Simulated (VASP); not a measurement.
Set up this calculation in VASP 6.6.1, as the native input.

```
Task                   : single point
Functional             : PBE
Potentials or basis    : VASP PAW PBE potentials, release 64 (Be, N, F)
Cutoff                 : 520 eV
k mesh                 : 6 × 6 × 6
Occupations            : gaussian, width 0.1 eV
Spin                   : no spin polarisation
Dipole correction      : no
Further INCAR settings : ALGO = Fast; EDIFF = 1e-06; NBANDS = 25
```

The structure of Be3NF3 lies in POSCAR:

```
Be3NF3
1.0
    3.6762979373      0.0000000000      0.0000000000
    0.0000000000      3.6762979373      0.0000000000
    0.0000000000      0.0000000000      3.6762979373
Be N F
3 1 3
Direct
    0.0000000000      0.5000000000      0.5000000000
    0.5000000000      0.0000000000      0.5000000000
    0.5000000000      0.5000000000      0.0000000000
    0.5000000000      0.5000000000      0.5000000000
    0.5000000000      0.0000000000      0.0000000000
    0.0000000000      0.5000000000      0.0000000000
    0.0000000000      0.0000000000      0.5000000000
```

The cell comes from a database or a generator and needn't be the stable form of this composition.

One way to write it, as run:

INCAR

```
PREC     = Accurate       # precision mode
ENCUT    = 520            # plane-wave cutoff, eV
EDIFF    = 1E-6           # SCF threshold, eV
ISMEAR   = 0              # smearing method
SIGMA    = 0.1            # smearing width, eV
LREAL    = F              # projectors in reciprocal space
LASPH    = T              # aspherical terms in the spheres
NELM     = 100            # most SCF steps
ALGO     = Fast           # electronic algorithm
ISIF     = 2              # what is computed and relaxed
LWAVE    = F              # write WAVECAR
LCHARG   = F              # write CHGCAR
GGA      = PE             # functional
NBANDS   = 25             # bands
```

KPOINTS

```
regular mesh
0
Gamma
  6 6 6
```

Potentials or basis: VASP PAW PBE potentials, release 64 (Be, N, F).

Launch:

```bash
$ cat potpaw_PBE.64/Be/POTCAR potpaw_PBE.64/N/POTCAR potpaw_PBE.64/F/POTCAR > POTCAR
$ mpirun -np 1 vasp_std > vasp.out
```

Results of the run:

```
Pressure               : 0.2 GPa
Band gap on the k mesh : 6.54 eV, direct
```

Run time: 33 s on 1 thread of Intel(R) Xeon(R) Platinum 8488C (Sapphire Rapids), on a shared host, peak memory 0.15 GiB.
